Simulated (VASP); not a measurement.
Computed with PBEsol GGA, VASP's PBE PAW potentials (set 64) (plane waves; VASP 6.6.1).

A VASP calculation is set up with these files.

File KPOINTS:
```
Automatic mesh
0
Gamma
12 12 12
0 0 0
```

**INCAR**
```
SYSTEM = TaC
PREC = Accurate
ENCUT = 520
EDIFF = 1E-6
NELM = 100
ALGO = Normal
LREAL = .FALSE.
LASPH = .TRUE.
ISMEAR = 1
SIGMA = 0.1
GGA = PS
LMAXMIX = 6
LWAVE = .FALSE.
LCHARG = .FALSE.
ISIF = 2
```

File POSCAR:
```
TaC
1
    0.0000000000     2.2746000000     2.2746000000
    2.2746000000     0.0000000000     2.2746000000
    2.2746000000     2.2746000000     0.0000000000
Ta C
1 1
Direct
  0.0000000000   0.0000000000   0.0000000000
  0.5000000000   0.5000000000   0.5000000000
```

POTCAR, in this order: Ta_pv C (PBE.64 set). Program: vasp_std.

Output of the run:

**OSZICAR**
```
       N       E                     dE             d eps       ncg     rms          rms(c)
DAV:   1     0.739652154066E+02    0.73965E+02   -0.82958E+03  1584   0.132E+03
DAV:   2    -0.232984798175E+02   -0.97264E+02   -0.93775E+02  1830   0.313E+02
DAV:   3    -0.266466601884E+02   -0.33482E+01   -0.32766E+01  2088   0.508E+01
DAV:   4    -0.266969738902E+02   -0.50314E-01   -0.50170E-01  1887   0.551E+00
DAV:   5    -0.266980017930E+02   -0.10279E-02   -0.10280E-02  2069   0.569E-01    0.225E+01
DAV:   6    -0.235269516639E+02    0.31711E+01   -0.15759E+01  1745   0.305E+01    0.853E+00
DAV:   7    -0.234415269436E+02    0.85425E-01   -0.38093E-01  1829   0.526E+00    0.524E+00
DAV:   8    -0.234096317984E+02    0.31895E-01   -0.94123E-02  1698   0.282E+00    0.384E-01
DAV:   9    -0.234082915479E+02    0.13403E-02   -0.12006E-02  1827   0.710E-01    0.211E-01
DAV:  10    -0.234079511670E+02    0.34038E-03   -0.20259E-03  1807   0.391E-01    0.319E-02
DAV:  11    -0.234079353589E+02    0.15808E-04   -0.77252E-05  1879   0.925E-02    0.184E-02
DAV:  12    -0.234079340991E+02    0.12598E-05   -0.68963E-06  1887   0.259E-02    0.680E-03
DAV:  13    -0.234079339534E+02    0.14569E-06   -0.30376E-07   873   0.685E-03
   1 F= -.23407934E+02 E0= -.23407645E+02  d E =-.867729E-03
```

### OUTCAR
```
------------------------ aborting loop because EDIFF is reached ----------------------------------------
  FORCE on cell =-STRESS in cart. coord.  units (eV):
  Direction    XX          YY          ZZ          XY          YZ          ZX
  --------------------------------------------------------------------------------------
  Total       -3.0735200     -3.0735200     -3.0735200      0.0000000      0.0000000      0.0000000
  in kB     -209.2191935   -209.2191935   -209.2191935      0.0000000      0.0000000      0.0000000
  external PRESSURE =    -209.2191935 kB  Pullay stress =       0.0000000 kB
  volume of cell :       23.54
      direct lattice vectors                 reciprocal lattice vectors
     0.000000000  2.274600000  2.274600000    -0.219818869  0.219818869  0.219818869
     2.274600000  0.000000000  2.274600000     0.219818869 -0.219818869  0.219818869
     2.274600000  2.274600000  0.000000000     0.219818869  0.219818869 -0.219818869
  FREE ENERGIE OF THE ION-ELECTRON SYSTEM (eV)
  ---------------------------------------------------
  free  energy   TOTEN  =       -23.4079339534 eV

  energy  without entropy=      -23.4070662243  energy(sigma->0) =      -23.40764471
```
(Selected blocks of OUTCAR.)

The compound is TaC in the rock salt structure. The cell was not relaxed at this level. The run is one of a series of settings (GGA = PS against the base run), some of them coarse on purpose. The electron count is odd and the run is not spin-polarised, which forces a metal.
